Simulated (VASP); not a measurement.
# MgAl2C2: phonons from a supercell, part 3 of 5

How does the lattice of MgAl2C2 vibrate? The start is a cell from a database of measured crystal structures.

VASP 6.6.1; PBEsol; plane waves and PAW (Al, Mg, C).

So far. Step 2 (Relax the host): The run ended after 8 ionic steps, 0.490 eV below its first step, once forces and stress met EDIFFG = -0.02. Step 3 (Tight relaxation): The run ended after 4 ionic steps, 0.000 eV below its first step, once forces and stress met EDIFFG = -0.002. The relaxed cell has a = 3.376, c = 5.769 Å (conventional setting).

### Step 4. Born charges and dielectric tensor

In a polar insulator long-range dipole fields split longitudinal from transverse optical modes; these two tensors supply that term.

The input, INCAR:

```
SYSTEM = MgAl2C2
PREC = Accurate
ENCUT = 480
EDIFF = 1E-08
NELM = 120
ISMEAR = 0
SIGMA = 0.05
LREAL = .FALSE.
ALGO = Normal
GGA = PS
NBANDS = 14
LWAVE = .FALSE.
LCHARG = .FALSE.
KPAR = 4
LEPSILON = .TRUE.
```

The input, POSCAR:

```
MgAl2C2
1.0
    3.3756991423      0.0000000000      0.0000000000
   -1.6878495711      2.9234412128      0.0000000000
    0.0000000000      0.0000000000      5.7693981402
Al Mg C
2 1 2
Direct
    0.6666666667      0.3333333333      0.6500705270
    0.3333333333      0.6666666667      0.3499294730
    0.0000000000      0.0000000000      0.0000000000
    0.6666666667      0.3333333333      0.2691581609
    0.3333333333      0.6666666667      0.7308418391
```

The input, KPOINTS:

```
Automatic mesh
0
Gamma
9 9 5
0 0 0
```

The projector-augmented-wave data sets are Al, Mg and C (PBE family, release 64).

The run is started by

```
> mpirun -np 4 vasp_std
```

Output:

```text
[... set-up lines as in an earlier step ...]
 entering main loop
       N       E                     dE             d eps       ncg     rms          rms(c)
DAV:   1     0.274076290663E+02    0.27408E+02   -0.64864E+03  1424   0.911E+02
DAV:   2    -0.301247219698E+02   -0.57532E+02   -0.51659E+02  1992   0.152E+02
DAV:   3    -0.336616411567E+02   -0.35369E+01   -0.35131E+01  1898   0.375E+01
DAV:   4    -0.337060050653E+02   -0.44364E-01   -0.44352E-01  1634   0.493E+00
DAV:   5    -0.337066818143E+02   -0.67675E-03   -0.67669E-03  1862   0.617E-01    0.981E+00
DAV:   6    -0.297227474163E+02    0.39839E+01   -0.10467E+01  1844   0.186E+01    0.314E+00
DAV:   7    -0.296570661984E+02    0.65681E-01   -0.91214E-01  1844   0.570E+00    0.210E+00
DAV:   8    -0.296187775614E+02    0.38289E-01   -0.10786E-01  1628   0.231E+00    0.477E-01
DAV:   9    -0.296125140705E+02    0.62635E-02   -0.25578E-02  1814   0.950E-01    0.140E-01
DAV:  10    -0.296125305911E+02   -0.16521E-04   -0.10265E-03  1696   0.229E-01    0.707E-02
DAV:  11    -0.296125178469E+02    0.12744E-04   -0.56358E-05  1820   0.597E-02    0.321E-02
DAV:  12    -0.296125095486E+02    0.82984E-05   -0.60210E-05  1856   0.450E-02    0.751E-03
DAV:  13    -0.296125089560E+02    0.59252E-06   -0.31848E-06  1718   0.113E-02    0.319E-03
DAV:  14    -0.296125089716E+02   -0.15560E-07   -0.92802E-08  1780   0.227E-03    0.280E-03
DAV:  15    -0.296125089711E+02    0.49704E-09   -0.15764E-08  1362   0.875E-04
   1 F= -.29612509E+02 E0= -.29612509E+02  d E =-.777967E-15
 Linear response reoptimize wavefunctions to high precision
DAV:   1    -0.296125089581E+02    0.12971E-07   -0.19948E-08  1652   0.916E-04
DAV:   2    -0.296125089582E+02   -0.98908E-10   -0.75811E-10   886   0.192E-04
 Linear response G [H, r] |phi>, progress :
  Direction:   1
       N       E                     dE             d eps       ncg     rms
RMM:   1    -0.781821091540E+02   -0.78182E+02   -0.62703E+00  3527   0.588E+01
RMM:   2    -0.590804461725E+02    0.19102E+02   -0.57018E+00  2361   0.157E+01
RMM:   3    -0.591253165855E+02   -0.44870E-01   -0.91008E-02  2552   0.191E+00
RMM:   4    -0.591255213107E+02   -0.20473E-03   -0.29483E-03  2670   0.322E-01
RMM:   5    -0.591255357585E+02   -0.14448E-04   -0.13550E-04  2705   0.643E-02
RMM:   6    -0.591255371098E+02   -0.13513E-05   -0.35568E-06  2772   0.140E-02
RMM:   7    -0.591255375053E+02   -0.39546E-06    0.91055E-06  2753   0.344E-03
RMM:   8    -0.591255370966E+02    0.40866E-06   -0.19228E-06  2775   0.110E-03
RMM:   9    -0.591255369969E+02    0.99738E-07    0.11175E-05  2447   0.522E-04
RMM:  10    -0.591255369320E+02    0.64885E-07   -0.71103E-08  2018   0.388E-04
RMM:  11    -0.591255369226E+02    0.93877E-08    0.52753E-06  1859   0.365E-04
RMM:  12    -0.591255369289E+02   -0.62768E-08    0.53066E-07  1781   0.359E-04
RMM:  13    -0.591255369191E+02    0.98495E-08    0.43075E-06  1657   0.356E-04
 Linear response G [H, r] |phi>, progress :
  Direction:   2
       N       E                     dE             d eps       ncg     rms
RMM:   1    -0.714892831271E+02   -0.71489E+02    0.32687E+01  3471   0.591E+01
RMM:   2    -0.579919035508E+02    0.13497E+02   -0.49500E+00  2343   0.151E+01
RMM:   3    -0.580417717743E+02   -0.49868E-01   -0.70459E-02  2544   0.185E+00
RMM:   4    -0.580427758183E+02   -0.10040E-02   -0.19735E-03  2701   0.315E-01
RMM:   5    -0.580428452850E+02   -0.69467E-04   -0.10100E-04  2721   0.654E-02
RMM:   6    -0.580428506312E+02   -0.53461E-05   -0.63026E-06  2785   0.146E-02
RMM:   7    -0.580428509697E+02   -0.33853E-06   -0.90353E-06  2775   0.374E-03
RMM:   8    -0.580428510056E+02   -0.35878E-07   -0.49041E-05  2787   0.114E-03
RMM:   9    -0.580428510523E+02   -0.46727E-07    0.92406E-08  2532   0.516E-04
RMM:  10    -0.580428510150E+02    0.37266E-07   -0.57186E-06  2090   0.358E-04
RMM:  11    -0.580428510342E+02   -0.19180E-07    0.26787E-06  1884   0.327E-04
RMM:  12    -0.580428510207E+02    0.13491E-07   -0.23095E-06  1814   0.321E-04
RMM:  13    -0.580428510383E+02   -0.17591E-07   -0.61127E-07  1683   0.317E-04
RMM:  14    -0.580428510269E+02    0.11398E-07   -0.86768E-07  1548   0.317E-04
 Linear response G [H, r] |phi>, progress :
  Direction:   3
       N       E                     dE             d eps       ncg     rms
RMM:   1    -0.770044187759E+02   -0.77004E+02    0.56313E+01  3602   0.634E+01
RMM:   2    -0.584615876301E+02    0.18543E+02   -0.73278E+00  2423   0.172E+01
RMM:   3    -0.584984731295E+02   -0.36885E-01   -0.17717E-01  2602   0.220E+00
RMM:   4    -0.584955619681E+02    0.29112E-02   -0.77695E-03  2702   0.389E-01
RMM:   5    -0.584953509976E+02    0.21097E-03   -0.43757E-04  2729   0.820E-02
RMM:   6    -0.584953402116E+02    0.10786E-04   -0.43366E-05  2815   0.191E-02
RMM:   7    -0.584953381793E+02    0.20323E-05    0.11069E-05  2775   0.491E-03
RMM:   8    -0.584953380018E+02    0.17752E-06    0.95735E-06  2774   0.145E-03
RMM:   9    -0.584953380585E+02   -0.56686E-07   -0.31860E-05  2496   0.574E-04
RMM:  10    -0.584953379735E+02    0.84992E-07   -0.63610E-06  2177   0.355E-04
RMM:  11    -0.584953380192E+02   -0.45709E-07   -0.24867E-06  1940   0.301E-04
RMM:  12    -0.584953379767E+02    0.42495E-07   -0.81335E-07  1817   0.290E-04
RMM:  13    -0.584953380048E+02   -0.28114E-07   -0.52762E-06  1725   0.285E-04
RMM:  14    -0.584953379911E+02    0.13759E-07    0.21671E-07  1560   0.282E-04
 Linear response to external field (no local field effect), progress :
  Direction:   1
       N       E                     dE             d eps       ncg     rms          rms(c)
RMM:   1    -0.108521142077E+01   -0.10852E+01   -0.45519E+00  2902   0.400E+00
RMM:   2    -0.111232608594E+01   -0.27115E-01   -0.10872E-02  2388   0.575E-01
RMM:   3    -0.111253108014E+01   -0.20499E-03   -0.24193E-04  2484   0.699E-02
RMM:   4    -0.111253730336E+01   -0.62232E-05   -0.91648E-06  2552   0.125E-02
RMM:   5    -0.111253755352E+01   -0.25016E-06   -0.40933E-07  2563   0.240E-03
RMM:   6    -0.111253756604E+01   -0.12515E-07   -0.25862E-08  2386   0.517E-04
RMM:   7    -0.111253756653E+01   -0.49428E-09   -0.36396E-09  1946   0.132E-04
 change of polarisation eV/A/(eV/A) component  1 :     2.225    -0.392    -0.131
 dielectric tensor                  component  1 :     8.072    -1.247    -0.417
 Linear response to external field (no local field effect), progress :
  Direction:   2
       N       E                     dE             d eps       ncg     rms          rms(c)
RMM:   1    -0.108255110138E+01   -0.10826E+01   -0.45897E+00  2916   0.403E+00
RMM:   2    -0.111292379798E+01   -0.30373E-01   -0.10283E-02  2405   0.581E-01
RMM:   3    -0.111310084694E+01   -0.17705E-03   -0.20814E-04  2487   0.673E-02
RMM:   4    -0.111310574050E+01   -0.48936E-05   -0.71789E-06  2562   0.117E-02
RMM:   5    -0.111310593025E+01   -0.18975E-06   -0.32584E-07  2606   0.220E-03
RMM:   6    -0.111310593941E+01   -0.91589E-08   -0.26946E-08  2491   0.470E-04
 change of polarisation eV/A/(eV/A) component  2 :    -0.392     2.226    -0.526
 dielectric tensor                  component  2 :    -1.247     8.075    -1.671
 Linear response to external field (no local field effect), progress :
  Direction:   3
       N       E                     dE             d eps       ncg     rms          rms(c)
RMM:   1    -0.129668784818E+01   -0.12967E+01   -0.60451E+00  2955   0.402E+00
RMM:   2    -0.134174890805E+01   -0.45061E-01   -0.16813E-02  2450   0.614E-01
RMM:   3    -0.134206237367E+01   -0.31347E-03   -0.31557E-04  2509   0.725E-02
RMM:   4    -0.134207047508E+01   -0.81014E-05   -0.13564E-05  2561   0.131E-02
RMM:   5    -0.134207081314E+01   -0.33806E-06   -0.52038E-07  2575   0.241E-03
RMM:   6    -0.134207082708E+01   -0.13934E-07   -0.37292E-08  2472   0.528E-04
RMM:   7    -0.134207082741E+01   -0.33732E-09   -0.14173E-09  1908   0.128E-04
 change of polarisation eV/A/(eV/A) component  3 :    -0.131    -0.526     2.684
 dielectric tensor                  component  3 :    -0.417    -1.671     9.531
 Linear response to external field, progress :
  Direction:   1
       N       E                     dE             d eps       ncg     rms          rms(c)
RMM:   1    -0.108392227099E+01   -0.10839E+01   -0.45712E+00  6689   0.405E+00
RMM:   2    -0.111261852038E+01   -0.28696E-01   -0.10797E-02  5474   0.584E-01    0.135E+00
RMM:   3    -0.108146028759E+01    0.31158E-01   -0.25331E-02  5613   0.816E-01    0.804E-01
RMM:   4    -0.111896189210E+01   -0.37502E-01   -0.32384E-02  5651   0.929E-01    0.133E-01
RMM:   5    -0.112670311078E+01   -0.77412E-02   -0.72003E-04  5831   0.171E-01    0.160E-02
RMM:   6    -0.112702523633E+01   -0.32213E-03   -0.10424E-05  6071   0.197E-02    0.665E-03
RMM:   7    -0.112726387041E+01   -0.23863E-03   -0.60342E-07  6015   0.552E-03    0.793E-04
RMM:   8    -0.112728001470E+01   -0.16144E-04   -0.27659E-07  6142   0.165E-03    0.350E-04
RMM:   9    -0.112727509501E+01    0.49197E-05   -0.34994E-07  6119   0.593E-04    0.547E-05
RMM:  10    -0.112727524321E+01   -0.14821E-06   -0.16527E-07  5534   0.134E-04    0.125E-05
RMM:  11    -0.112727472726E+01    0.51596E-06    0.13110E-08  3690   0.573E-05    0.168E-06
 change of polarisation eV/A/(eV/A) component  1 :     2.104    -0.317     0.059
 dielectric tensor                  component  1 :     7.688    -1.008     0.187
 Linear response to external field, progress :
  Direction:   2
       N       E                     dE             d eps       ncg     rms          rms(c)
RMM:   1    -0.108444306940E+01   -0.10844E+01   -0.45764E+00  6752   0.400E+00
RMM:   2    -0.111262552203E+01   -0.28182E-01   -0.10537E-02  5520   0.575E-01    0.135E+00
RMM:   3    -0.108146461268E+01    0.31161E-01   -0.25246E-02  5611   0.815E-01    0.804E-01
RMM:   4    -0.111899404600E+01   -0.37529E-01   -0.32582E-02  5654   0.929E-01    0.133E-01
RMM:   5    -0.112669951133E+01   -0.77055E-02   -0.71645E-04  5879   0.170E-01    0.162E-02
RMM:   6    -0.112702143803E+01   -0.32193E-03   -0.99405E-06  6096   0.196E-02    0.665E-03
RMM:   7    -0.112726608856E+01   -0.24465E-03   -0.65136E-07  6084   0.539E-03    0.761E-04
RMM:   8    -0.112727886477E+01   -0.12776E-04   -0.65115E-07  6200   0.152E-03    0.332E-04
RMM:   9    -0.112727481562E+01    0.40491E-05   -0.10389E-06  6163   0.563E-04    0.504E-05
RMM:  10    -0.112727531540E+01   -0.49977E-06   -0.37412E-08  5397   0.120E-04    0.165E-05
RMM:  11    -0.112727467074E+01    0.64466E-06   -0.32976E-08  3983   0.645E-05    0.209E-06
 change of polarisation eV/A/(eV/A) component  2 :    -0.316     2.104     0.000
 dielectric tensor                  component  2 :    -1.004     7.688     0.000
 Linear response to external field, progress :
  Direction:   3
       N       E                     dE             d eps       ncg     rms          rms(c)
RMM:   1    -0.129668784818E+01   -0.12967E+01   -0.60451E+00  2955   0.402E+00
RMM:   2    -0.134174890908E+01   -0.45061E-01   -0.16813E-02  2445   0.614E-01    0.147E+00
RMM:   3    -0.128039417819E+01    0.61355E-01   -0.67090E-02  2471   0.108E+00    0.850E-01
RMM:   4    -0.129978459407E+01   -0.19390E-01   -0.31070E-02  2483   0.838E-01    0.268E-01
RMM:   5    -0.132246685335E+01   -0.22682E-01   -0.30692E-03  2559   0.271E-01    0.753E-02
RMM:   6    -0.132663053242E+01   -0.41637E-02   -0.29579E-04  2513   0.962E-02    0.131E-02
RMM:   7    -0.132765242766E+01   -0.10219E-02   -0.13387E-05  2648   0.209E-02    0.569E-03
RMM:   8    -0.132753080539E+01    0.12162E-03    0.24207E-07  2587   0.541E-03    0.931E-04
RMM:   9    -0.132753001129E+01    0.79410E-06    0.52398E-07  2703   0.106E-03    0.203E-04
RMM:  10    -0.132753147182E+01   -0.14605E-05    0.36594E-07  2554   0.233E-04    0.567E-05
RMM:  11    -0.132753280059E+01   -0.13288E-05    0.52510E-08  1929   0.670E-05    0.136E-05
RMM:  12    -0.132753245095E+01    0.34965E-06    0.60322E-08  1784   0.639E-05    0.285E-06
 change of polarisation eV/A/(eV/A) component  3 :    -0.135    -0.524     2.482
 dielectric tensor                  component  3 :    -0.427    -1.665     8.890
 Born effective charges drift removed
```

The job ended after 2.6 min (4 MPI ranks of AMD EPYC 7R43, shared host; peak memory 1.3 GiB).

Parts of OUTCAR (step 4):

```text
  LATTYP: Found a hexagonal cell.
 ALAT       =     3.3756991423
 C/A-ratio  =     1.7090972557

The static configuration has the point symmetry D_3d.

 Found     50 irreducible k-points:

   NELECT =      16.0000    total number of electrons

  Total       -0.0012332     -0.0012332     -0.0008580     -0.0000000     -0.0000000      0.0000000
  in kB       -0.0347010     -0.0347010     -0.0241450     -0.0000000     -0.0000000      0.0000000
  external PRESSURE =      -0.0311823 kB  Pullay stress =       0.0000000 kB

  energy-cutoff  :      480.00
  volume of cell :       56.94
      direct lattice vectors                 reciprocal lattice vectors
     3.375699142  0.000000000  0.000000000     0.296234930  0.171031317  0.000000000
    -1.687849571  2.923441213  0.000000000     0.000000000  0.342062633  0.000000000
     0.000000000  0.000000000  5.769398140     0.000000000  0.000000000  0.173328305

 POSITION                                       TOTAL-FORCE (eV/Angst)
 -----------------------------------------------------------------------------------
      1.68785      0.97448      3.75052         0.000000     -0.000000      0.000291
     -0.00000      1.94896      2.01888        -0.000000      0.000000     -0.000291
      0.00000      0.00000      0.00000        -0.000000      0.000000      0.000000
      1.68785      0.97448      1.55288         0.000000      0.000000     -0.000533
     -0.00000      1.94896      4.21652        -0.000000      0.000000      0.000533
 -----------------------------------------------------------------------------------
    total drift:                                0.000000     -0.000000      0.000000

 MACROSCOPIC STATIC DIELECTRIC TENSOR (including local field effects in DFT)
 ------------------------------------------------------
           7.688095     0.000000    -0.000000
           0.000000     7.688095     0.000000
           0.000000    -0.000000     8.889627
 ------------------------------------------------------

 PIEZOELECTRIC TENSOR (including local field effects)  for field in x, y, z        (C/m^2)
          XX          YY          ZZ          XY          YZ          ZX
  --------------------------------------------------------------------------------
  x     0.00000     0.00000     0.00000     0.00000     0.00000     0.00000
  y     0.00000     0.00000     0.00000     0.00000     0.00000     0.00000
  z     0.00000     0.00000     0.00000     0.00000     0.00000     0.00000

 BORN EFFECTIVE CHARGES (including local field effects) (in |e|, cummulative output)
 ---------------------------------------------------------------------------------
 ion    1
    1     2.25545     0.00000     0.00000
    2     0.00000     2.25545     0.00000
    3     0.00000     0.00000     1.97795
 ion    2
    1     2.25545     0.00000     0.00000
    2     0.00000     2.25545     0.00000
    3     0.00000     0.00000     1.97795
 ion    3
    1     2.01454     0.00000     0.00000
    2     0.00000     2.01454    -0.00000
    3     0.00000     0.00000     2.79426
 ion    4
    1    -3.26272    -0.00000    -0.00000
    2    -0.00000    -3.26272     0.00000
    3     0.00000     0.00000    -3.37508
 ion    5
    1    -3.26272    -0.00000    -0.00000
    2    -0.00000    -3.26272     0.00000
    3     0.00000     0.00000    -3.37508

[... 5 parts as in an earlier step ...]

[... 2 further parts left out ...]
```

Energies printed during the response cycles are not total energies of the cell.

Numbers from this step:

```yaml
pressure: -0.003118 GPa
```

Electronic dielectric tensor with local fields:

```
7.69 0.00 0.00
0.00 7.69 0.00
0.00 0.00 8.89
```

Born effective charge (e), principal values of the symmetric part by kind of site:

| atom | atoms with these values | low | middle | high | mean |
| --- | --- | --- | --- | --- | --- |
| Al1 | 2 | 1.98 | 2.26 | 2.26 | 2.16 |
| Mg3 | 1 | 2.01 | 2.01 | 2.79 | 2.27 |
| C4 | 2 | -3.38 | -3.26 | -3.26 | -3.30 |

In full for C4:

```
-3.26  0.00  0.00
 0.00 -3.26  0.00
 0.00  0.00 -3.38
```

[end of part 3 of 5]

[Lines on the potential files, build, host, timing and source positions are cut from VASP's logs without a mark.]

[Logs are printed without paths, hosts, clocks, repeated set-up lines and the standing remarks that a program may print on its own settings, such as how far it seeks lower states.]

[Hosts, paths, dates, database ids (printed as entryN), source tags and the programs' standing remarks are cut or masked in the printed files.]

[Runs that stopped without an error message from VASP are left out.]
